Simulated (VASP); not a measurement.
Here is the system:

```xyz
12
Lattice="3.8920 0.0000 0.0000 0.0000 5.5041 0.0000 0.0000 0.0000 26.7969" Properties=species:S:1:pos:R:3 pbc="T T T"
Mg     0.0000     0.0000     8.8596
Mg     1.9460     2.7520    10.2021
Mg     0.0000     0.0000    12.6079
Mg     1.9460     2.7520    14.1890
Mg     0.0000     0.0000    16.5948
Mg     1.9460     2.7520    17.9373
Se     1.9460     0.0000    10.5381
Se     0.0000     2.7520     8.4172
Se     1.9460     0.0000    14.4322
Se     0.0000     2.7520    12.3647
Se     1.9460     0.0000    18.3797
Se     0.0000     2.7520    16.2588
```

The numbers are results of PBE GGA, VASP's PBE PAW potentials (set 64) (plane waves; VASP), not measurements. Run with PREC = Normal, 400 eV cut-off, 5×4×1 Γ-centred mesh, Gaussian smearing of 0.050 eV, potentials Mg Se.

Predict the energy per atom (σ→0), band gap (on the k-mesh) with the smallest direct gap where there is one.

```yaml
band gap (on the k-mesh): 1.18 eV
smallest direct gap (on the k-mesh): 1.18 eV
energy per atom (σ→0): -3.592 eV/atom
```

Total energies compare only between runs with the same potentials, cut-off and functional.

The cell is a thin slab with vacuum, built from MgSe (rock salt): (110) face.
